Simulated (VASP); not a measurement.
# TlBi2: structure and properties in VASP, part 2 of 5

What structure does TlBi2 take at this level, and what are its properties? The start is a computed cell from the Materials Project.

VASP 6.6.1; rev-vdW-DF2; plane waves and PAW (Tl_d, Bi_d).

Still holding for the runs below: This run has no spin polarisation. Its electron count is odd, so without a moment it is a metal by construction. The k-mesh is coarse for a metal.

So far. Step 2 (Full relaxation (rev-vdW-DF2)): It ends with forces that vanish by symmetry and a pressure of 0.00 GPa. Step 3 (Second relaxation): It ends with forces that vanish by symmetry and a pressure of -0.02 GPa. The volume moved by under 0.01 %: the run met its threshold at the first step.

### 4. Single point with fields (rev-vdW-DF2)

A single point on the relaxed cell gives a clean self-consistent state, with density, ELF and potential written out.

File INCAR:

```
SYSTEM = TlBi2
PREC = Accurate
ENCUT = 400
EDIFF = 1E-06
NELM = 100
ISMEAR = 1
SIGMA = 0.2
LREAL = .FALSE.
ALGO = Normal
GGA = MK
AGGAC = 0
LUSE_VDW = .TRUE.
PARAM1 = 0.1234
PARAM2 = 0.711357
ZAB_VDW = -1.8867
LASPH = .TRUE.
NBANDS = 27
LORBIT = 11
LWAVE = .FALSE.
LCHARG = .TRUE.
ISIF = 2
LELF = .TRUE.
LVHAR = .TRUE.
```

File POSCAR:

```
TlBi2
1.0
    5.7330791134      0.0000000000      0.0000000000
   -2.8665395567      4.9649921541      0.0000000000
    0.0000000000      0.0000000000      3.3283392157
Tl Bi
1 2
Direct
    0.0000000000      0.0000000000      0.0000000000
    0.6666666700      0.3333333300      0.5000000000
    0.3333333300      0.6666666700      0.5000000000
```

File KPOINTS:

```
Automatic mesh
0
Gamma
5 5 7
0 0 0
```

PAW data sets: Tl_d and Bi_d (PBE family, release 64).

The run is started by

```bash
$ mpirun -np 2 vasp_std
```

What it wrote:

```text
[banner, memory and clock lines left out]
running    2 mpi-ranks, on    1 nodes
 distrk:  each k-point on    2 cores,    1 groups
 distr:  one band on    1 cores,    2 groups

 POSCAR found type information on POSCAR TlBi
 POSCAR found :  2 types and       3 ions
 [... a notice as in an earlier step ...]

 [... a notice as in an earlier step ...]

 LDA part: xc-table for (Slater+PW92), standard interpolation
|                                                                             |
|           W    W    AA    RRRRR   N    N  II  N    N   GGGG   !!!           |
|           W    W   A  A   R    R  NN   N  II  NN   N  G    G  !!!           |
|           W    W  A    A  R    R  N N  N  II  N N  N  G       !!!           |
|           W WW W  AAAAAA  RRRRR   N  N N  II  N  N N  G  GGG   !            |
|           WW  WW  A    A  R   R   N   NN  II  N   NN  G    G                |
|           W    W  A    A  R    R  N    N  II  N    N   GGGG   !!!           |
|                                                                             |
|     The number of bands has been changed from the values supplied in        |
|     The orbitals not found in the WAVECAR file will be initialized with     |
|     random numbers, which is usually adequate. For correlated               |
|     calculations, however, you should redo the groundstate calculation.     |
|     I found NBANDS = 27. Now, NBANDS = 28.                                  |
|                                                                             |

 POSCAR, INCAR and KPOINTS ok, starting setup
 FFT: planning ... GRIDC
 FFT: planning ... GRID_SOFT
 FFT: planning ... GRID
 WAVECAR not read
 entering main loop
       N       E                     dE             d eps       ncg     rms          rms(c)
DAV:   1     0.401797665193E+03    0.40180E+03   -0.19617E+04  1120   0.145E+03
DAV:   2     0.328779581025E+02   -0.36892E+03   -0.36195E+03  1144   0.429E+02
DAV:   3    -0.372871496616E+00   -0.33251E+02   -0.32799E+02  1300   0.145E+02
DAV:   4    -0.150963149136E+01   -0.11368E+01   -0.11347E+01  1300   0.276E+01
DAV:   5    -0.156078295340E+01   -0.51151E-01   -0.51149E-01  1544   0.543E+00    0.209E+00
DAV:   6    -0.153898812773E+01    0.21795E-01   -0.53949E-02  1288   0.202E+00    0.144E+00
DAV:   7    -0.153525252356E+01    0.37356E-02   -0.25254E-02  1232   0.138E+00    0.442E-01
DAV:   8    -0.153511196724E+01    0.14056E-03   -0.29014E-03  1256   0.404E-01    0.373E-02
DAV:   9    -0.153512653425E+01   -0.14567E-04   -0.13958E-04  1540   0.715E-02    0.169E-02
DAV:  10    -0.153513118862E+01   -0.46544E-05   -0.18220E-05  1280   0.421E-02    0.287E-03
DAV:  11    -0.153513086777E+01    0.32085E-06   -0.10803E-06   720   0.114E-02
   1 F= -.15351309E+01 E0= -.15334439E+01  d E =-.506100E-02
```

It took 19 s on 2 MPI ranks of Intel Xeon 6975P-C (Granite Rapids), shared host; peak memory 0.61 GiB; 37 s of CPU time.

From OUTCAR (step 4):

```text
The static configuration has the point symmetry D_6h.

 Found     20 irreducible k-points:

   k-points           NKPTS =     20   k-points in BZ     NKDIM =     20   number of bands    NBANDS=     28

   NELECT =      43.0000    total number of electrons

 E-fermi :   6.7884

 k-point     1 :       0.0000    0.0000    0.0000
  band No.  band energies     occupation
    ...
     18       0.7634      2.00000
     19       3.7618      2.00000
     20       3.7618      2.00000
     21       5.0216      2.00000
     22       5.0216      2.00000
     23       9.5202     -0.00000
     24      12.5248      0.00000
     25      13.2300      0.00000
     26      13.2300      0.00000
     27      13.9810      0.00000
    ...

 k-point     2 :       0.2000    0.0000    0.0000
  band No.  band energies     occupation
    ...
     18       0.3251      2.00000
     19       3.1090      2.00000
     20       3.8824      2.00000
     21       6.1331      2.00004
     22       6.6449      1.93153
     23       9.7560     -0.00000
     24      11.1054      0.00000
     25      12.1853      0.00000
     26      12.4429      0.00000
     27      14.1543      0.00000
    ...

Total vdW correction in eV:      6.9139144

  Total       -0.0046629     -0.0046629     -0.0227069      0.0000000      0.0000000      0.0000000
  in kB       -0.0788560     -0.0788560     -0.3840031      0.0000000      0.0000000      0.0000000
  external PRESSURE =      -0.1805717 kB  Pullay stress =       0.0000000 kB

 POSITION                                       TOTAL-FORCE (eV/Angst)
 -----------------------------------------------------------------------------------
      0.00000      0.00000      0.00000         0.000000      0.000000     -0.000000
      2.86654      1.65500      1.66417         0.000000     -0.000000     -0.000000
     -0.00000      3.30999      1.66417        -0.000000      0.000000      0.000000
 -----------------------------------------------------------------------------------
    total drift:                                0.000000     -0.000000      0.000000

  FREE ENERGIE OF THE ION-ELECTRON SYSTEM (eV)
  ---------------------------------------------------
  free  energy   TOTEN  =        -1.5351308678 eV

  energy  without entropy=       -1.5300698699  energy(sigma->0) =       -1.53344387

Total vdW correction in eV:      6.9139159

[... 8 parts as in an earlier step ...]

[... 5 further parts left out ...]
```

This step gave:

- SCF cycles: 11
- bands: 28
- pressure: -0.01806 GPa

Valence electrons inside each PAW sphere by angular momentum. Sphere charges, by row:

```
atom  s (e)  p (e)  d (e)  tot (e)
 Tl1  1.224  0.324  9.641    11.19
 Bi2  1.539  1.308  9.911    12.76
 Bi3  1.539  1.308  9.911    12.76
```

ELF in the ab plane at fractional z = 0.500, with atoms of Bi within 0.2 Å of it. It is the smooth field of the valence electrons, not physical close to the nuclei.

Values, 15 rows by 16 columns, each cell a mean:
```
0.16 0.15 0.13 0.13 0.20 0.32 0.38 0.40 0.40 0.37 0.29 0.17 0.12 0.13 0.15 0.17
0.14 0.13 0.14 0.22 0.36 0.43 0.48 0.50 0.46 0.41 0.33 0.17 0.12 0.13 0.14 0.15
0.12 0.14 0.24 0.38 0.49 0.54 0.50 0.53 0.55 0.44 0.34 0.18 0.12 0.12 0.13 0.13
0.15 0.24 0.38 0.50 0.49 0.31 0.26 0.40 0.55 0.44 0.32 0.18 0.14 0.13 0.13 0.13
0.24 0.36 0.47 0.51 0.29 0.45 0.27 0.42 0.52 0.41 0.29 0.22 0.22 0.22 0.22 0.21
0.33 0.41 0.52 0.44 0.24 0.30 0.34 0.52 0.45 0.37 0.32 0.35 0.37 0.38 0.36 0.33
0.37 0.42 0.53 0.50 0.38 0.43 0.52 0.46 0.39 0.38 0.41 0.47 0.50 0.48 0.42 0.39
0.38 0.41 0.49 0.55 0.54 0.51 0.44 0.39 0.39 0.45 0.52 0.50 0.51 0.55 0.47 0.40
0.34 0.38 0.41 0.43 0.42 0.39 0.36 0.38 0.46 0.52 0.37 0.27 0.33 0.52 0.48 0.39
0.26 0.28 0.30 0.30 0.29 0.27 0.34 0.43 0.53 0.37 0.35 0.34 0.33 0.53 0.44 0.35
0.17 0.16 0.16 0.16 0.17 0.23 0.37 0.48 0.51 0.28 0.29 0.30 0.48 0.49 0.37 0.24
0.12 0.12 0.12 0.12 0.14 0.24 0.39 0.51 0.53 0.40 0.39 0.51 0.50 0.39 0.25 0.14
0.13 0.14 0.13 0.12 0.13 0.24 0.38 0.46 0.54 0.55 0.53 0.46 0.37 0.24 0.14 0.12
0.16 0.16 0.14 0.12 0.14 0.23 0.36 0.41 0.42 0.43 0.40 0.34 0.22 0.14 0.13 0.14
0.17 0.16 0.14 0.12 0.14 0.23 0.32 0.37 0.38 0.36 0.31 0.21 0.14 0.12 0.14 0.16
```
Columns run along a (5.7 Å), rows up along b (5.7 Å). Atoms in or near the plane, at fractional coordinates: Bi at (0.67, 0.33), Bi at (0.33, 0.67).

Valence density in the ab plane at fractional z = 0.500, with atoms of Bi within 0.2 Å of it. It is the smooth field of the valence electrons, not physical close to the nuclei.

Ten steps, logarithmic in the rise over the least value, from '0' (0.1 e/Å³) to '9' (9.1 e/Å³), each cell a mean:
```
1000011221000001
0000123332100000
0002356642100000
0014688752100000
0136899742000000
1247998631111111
1246775321234321
1234543223566532
1122221135898632
0011001258998531
0000001368986410
0000001467764200
0000001345431000
0000001222210000
1000001111100001
```
Columns run along a (5.7 Å), rows up along b (5.7 Å). Atoms in or near the plane, at fractional coordinates: Bi at (0.67, 0.33), Bi at (0.33, 0.67).

Electrostatic potential energy in the ab plane at fractional z = 0.500, with atoms of Bi within 0.2 Å of it. With pseudopotentials it is smooth inside the atoms' cores, unlike the true potential.

Ten even steps from '_' (-95 eV) to '@' (3 eV), each cell a mean:
```
@@@@@@@@@@@@@@@@@@@@@@@@@@@@@@@@
@@@@@@@@@@@@%%%%%%@@@@@@@@@@@@@@
@@@@@@@@%%++====##@@@@@@@@@@@@@@
@@@@@@%%==..__::**@@@@@@@@@@@@@@
@@@@%%++______::##@@@@@@@@@@@@@@
@@@@##--____..++%%@@@@@@@@@@@@@@
@@@@##==::--**%%@@@@@@%%%%%%@@@@
@@@@%%##**##@@@@@@%%**====**%%@@
@@@@@@@@@@@@@@@@%%++::__..++%%@@
@@@@@@@@@@@@@@@@**::____..**@@@@
@@@@@@@@@@@@@@%%==______==%%@@@@
@@@@@@@@@@@@@@%%++::::==%%@@@@@@
@@@@@@@@@@@@@@%%##**##%%@@@@@@@@
@@@@@@@@@@@@@@@@@@@@@@@@@@@@@@@@
@@@@@@@@@@@@@@@@@@@@@@@@@@@@@@@@
```
Columns run along a (5.7 Å; values clipped at the 3rd and 97th percentile), rows up along b (5.7 Å). Atoms in or near the plane, at fractional coordinates: Bi at (0.67, 0.33), Bi at (0.33, 0.67).

In this run the pressure is -0.02 GPa, small enough to go on; single stress components reach 0.04 GPa.

### 5. Band structure (rev-vdW-DF2)

Levels along the symmetry lines show where the bands peak and cross; KPOINTS_OPT computes them in the converged potential.

Changes to INCAR since step 4:

```diff
@@ -16,8 +16,6 @@
 LASPH = .TRUE.
-NBANDS = 27
+NBANDS = 34
 LORBIT = 11
 LWAVE = .FALSE.
-LCHARG = .TRUE.
-ISIF = 2
-LELF = .TRUE.
-LVHAR = .TRUE.
+LCHARG = .FALSE.
+KPAR = 2
```

POSCAR is that of step 4.

KPOINTS is that of step 4.

File KPOINTS_OPT:

```
Line mode
16
Line-mode
Reciprocal
  0.00000000   0.00000000   0.00000000 GAMMA
  0.50000000   0.00000000   0.00000000 M

  0.50000000   0.00000000   0.00000000 M
  0.33333333   0.33333333   0.00000000 K

  0.33333333   0.33333333   0.00000000 K
  0.00000000   0.00000000   0.00000000 GAMMA

  0.00000000   0.00000000   0.00000000 GAMMA
  0.00000000   0.00000000   0.50000000 A

  0.00000000   0.00000000   0.50000000 A
  0.50000000   0.00000000   0.50000000 L

  0.50000000   0.00000000   0.50000000 L
  0.33333333   0.33333333   0.50000000 H

  0.33333333   0.33333333   0.50000000 H
  0.00000000   0.00000000   0.50000000 A

  0.50000000   0.00000000   0.50000000 L
  0.50000000   0.00000000   0.00000000 M

  0.33333333   0.33333333   0.00000000 K
  0.33333333   0.33333333   0.50000000 H
```

The run is started by

```bash
$ mpirun -np 2 vasp_std
```

What it wrote:

```text
[... set-up lines as in an earlier step ...]
 entering main loop
       N       E                     dE             d eps       ncg     rms          rms(c)
DAV:   1     0.406592104398E+03    0.40659E+03   -0.18527E+04  1376   0.120E+03
DAV:   2     0.351626622319E+02   -0.37143E+03   -0.35888E+03  1392   0.374E+02
DAV:   3    -0.247564952268E+00   -0.35410E+02   -0.34998E+02  1606   0.125E+02
DAV:   4    -0.151049384211E+01   -0.12629E+01   -0.12616E+01  1688   0.247E+01
DAV:   5    -0.156080470403E+01   -0.50311E-01   -0.50308E-01  1958   0.460E+00    0.209E+00
DAV:   6    -0.153904554318E+01    0.21759E-01   -0.43259E-02  1674   0.165E+00    0.144E+00
DAV:   7    -0.153524895409E+01    0.37966E-02   -0.20485E-02  1652   0.114E+00    0.440E-01
DAV:   8    -0.153511101378E+01    0.13794E-03   -0.25145E-03  1494   0.340E-01    0.350E-02
DAV:   9    -0.153512583703E+01   -0.14823E-04   -0.12236E-04  2028   0.642E-02    0.173E-02
DAV:  10    -0.153513123912E+01   -0.54021E-05   -0.17458E-05  1624   0.350E-02    0.323E-03
DAV:  11    -0.153513083799E+01    0.40113E-06   -0.95603E-07   942   0.942E-03
   1 F= -.15351308E+01 E0= -.15334439E+01  d E =-.506086E-02
 Start KPOINTS_OPT (optional k-point list driver)
k-point batch [1-20\144]
       N       E                     dE             ncg
DAV:   1     0.104953611988E+04   -0.60780E+04     1360
DAV:   2    -0.626714383504E+04   -0.73167E+04     1394
DAV:   3    -0.696441141102E+04   -0.69727E+03     1678
DAV:   4    -0.698780458928E+04   -0.23393E+02     1648
DAV:   5    -0.698899308462E+04   -0.11885E+01     2104
DAV:   6    -0.698900963824E+04   -0.16554E-01     1798
DAV:   7    -0.698901016462E+04   -0.52638E-03     2128
DAV:   8    -0.698901017092E+04   -0.62980E-05     1586
DAV:   9    -0.698901017114E+04   -0.21875E-06     1192
[...]
k-point batch [141-144\144]
       N       E                     dE             ncg
DAV:   1     0.135784344881E+05   -0.51675E+04      272
DAV:   2     0.120933485315E+05   -0.14851E+04      280
DAV:   3     0.119579454965E+05   -0.13540E+03      312
DAV:   4     0.119531312006E+05   -0.48143E+01      348
DAV:   5     0.119529685505E+05   -0.16265E+00      398
DAV:   6     0.119529665425E+05   -0.20080E-02      372
DAV:   7     0.119529664945E+05   -0.48043E-04      386
DAV:   8     0.119529664937E+05   -0.76499E-06      304
```

Run time: 70 s. Hardware: 2 MPI ranks; peak memory 0.85 GiB; 2.3 min of CPU time.

OUTCAR, selected parts (step 5):

```text
   k-points           NKPTS =     20   k-points in BZ     NKDIM =     20   number of bands    NBANDS=     34

   NELECT =      43.0000    total number of electrons

 E-fermi :   6.7884

 k-point     2 :       0.2000    0.0000    0.0000
  band No.  band energies     occupation
    ...
     18       0.3251      2.00000
     19       3.1090      2.00000
     20       3.8824      2.00000
     21       6.1332      2.00004
     22       6.6449      1.93153
     23       9.7560     -0.00000
     24      11.1054      0.00000
     25      12.1853      0.00000
     26      12.4429      0.00000
     27      14.1543      0.00000
    ...

Total vdW correction in eV:      6.9139150

  Total       -0.0055152     -0.0055152     -0.0241939      0.0000000      0.0000000      0.0000000
  in kB       -0.0932685     -0.0932685     -0.4091496      0.0000000      0.0000000      0.0000000
  external PRESSURE =      -0.1985622 kB  Pullay stress =       0.0000000 kB

 POSITION                                       TOTAL-FORCE (eV/Angst)
 -----------------------------------------------------------------------------------
      0.00000      0.00000      0.00000         0.000000      0.000000      0.000000
      2.86654      1.65500      1.66417         0.000000     -0.000000      0.000000
     -0.00000      3.30999      1.66417        -0.000000      0.000000      0.000000
 -----------------------------------------------------------------------------------
    total drift:                                0.000000     -0.000000      0.000000

  FREE ENERGIE OF THE ION-ELECTRON SYSTEM (eV)
  ---------------------------------------------------
  free  energy   TOTEN  =        -1.5351308380 eV

  energy  without entropy=       -1.5300699787  energy(sigma->0) =       -1.53344388

Total vdW correction in eV:      6.9139146

[... 10 parts as in an earlier step ...]

[... 6 further parts left out ...]
```

Spin-orbit coupling is off here; it can split and shift levels that hold much weight on Tl and Bi by tenths of an eV or more.

This step gave:

| Property | Result |
| --- | --- |
| bands | 34 |
| pressure | -0.01986 GPa |

The electronic bands at the labelled points (eV, zero at the Fermi level; # counts the bands kept in this run):

```
          point     #3     #4     #5     #6     #7    #8    #9   #10
              Γ  -3.03  -3.03  -1.77  -1.77   2.73  5.74  6.44  6.44
0.47 of the way  -3.80  -2.75  -0.37   0.26   3.05  3.83  5.29  5.38
              M  -4.29  -0.48  -0.04   1.86   3.01  3.41  3.76  4.46
0.53 of the way  -3.44  -1.06  -0.81   2.47   3.69  3.76  3.88  4.39
              K  -2.00  -1.80  -1.80   2.88   4.15  4.15  4.25  4.25
0.47 of the way  -3.23  -3.11   0.65   0.95   2.64  3.27  5.03  5.21
              Γ  -3.03  -3.03  -1.77  -1.77   2.73  5.74  6.44  6.44
0.47 of the way  -2.45  -2.45  -1.09  -0.89  -0.89  1.57  4.42  5.66
              A  -2.01  -1.82  -1.46  -1.46  -0.18  1.68  1.68  2.25
0.47 of the way  -2.76  -2.16  -1.71  -1.70  -0.10  1.85  2.41  2.96
              L  -4.07  -2.46  -2.39  -1.96   1.53  2.38  2.43  3.48
0.47 of the way  -3.96  -3.05  -2.84  -0.89   1.76  2.06  2.10  4.12
              H  -3.58  -3.58  -3.39   0.72   0.72  1.40  3.32  3.32
0.53 of the way  -2.86  -2.38  -2.32  -0.86  -0.37  2.11  2.76  2.82
              A  -2.01  -1.82  -1.46  -1.46  -0.18  1.68  1.68  2.25
      jump to L  -4.07  -2.46  -2.39  -1.96   1.53  2.38  2.43  3.48
0.53 of the way  -3.51  -0.89  -0.48   0.50   0.94  2.45  3.19  3.61
              M  -4.29  -0.48  -0.04   1.86   3.01  3.41  3.76  4.46
      jump to K  -2.00  -1.80  -1.80   2.88   4.15  4.15  4.25  4.25
0.53 of the way  -1.77  -1.26  -1.26  -0.43  -0.43  2.50  3.74  4.70
              H  -3.58  -3.58  -3.39   0.72   0.72  1.40  3.32  3.32
```

Of the projections kept (Tl, Bi), the largest for each band there, as a share of the weight inside these atoms' spheres; weight between the spheres isn't counted:

```
point       #3       #4       #5       #6       #7       #8       #9      #10
    Γ  Bi 0.95  Bi 0.95  Bi 0.61  Bi 0.61  Bi 0.93  Bi 1.00  Bi 0.66  Bi 0.66
    M  Bi 0.87  Bi 0.75  Bi 0.81  Bi 0.95  Tl 0.60  Bi 0.51  Bi 0.99  Bi 0.97
    K  Bi 0.66  Bi 0.82  Bi 0.82  Bi 1.00  Bi 0.99  Bi 0.99  Tl 0.54  Tl 0.54
    Γ  Bi 0.95  Bi 0.95  Bi 0.61  Bi 0.61  Bi 0.93  Bi 1.00  Bi 0.66  Bi 0.66
    A  Tl 0.62  Bi 1.00  Bi 1.00  Bi 1.00  Tl 0.86  Bi 0.91  Bi 0.91  Tl 0.92
    L  Bi 0.93  Bi 0.78  Bi 0.61  Bi 0.96  Tl 0.78  Bi 0.63  Bi 0.99  Bi 1.00
```

There is no gap at this level.

(Continued in part 3 of 5.)

[Lines on the potential files, build, host, timing and source positions are cut from VASP's logs without a mark.]

[Logs are printed without paths, hosts, clocks, repeated set-up lines and the standing remarks that a program may print on its own settings, such as how far it seeks lower states.]

[Hosts, paths, dates, database ids (printed as entryN), source tags and the programs' standing remarks are cut or masked in the printed files.]

[A measured line is paired with the nearest computed mode of its activity, which favours agreement.]

[In band tables of VASP the shares of atoms and orbitals are scaled to a sum of 1 inside the atoms' spheres.]
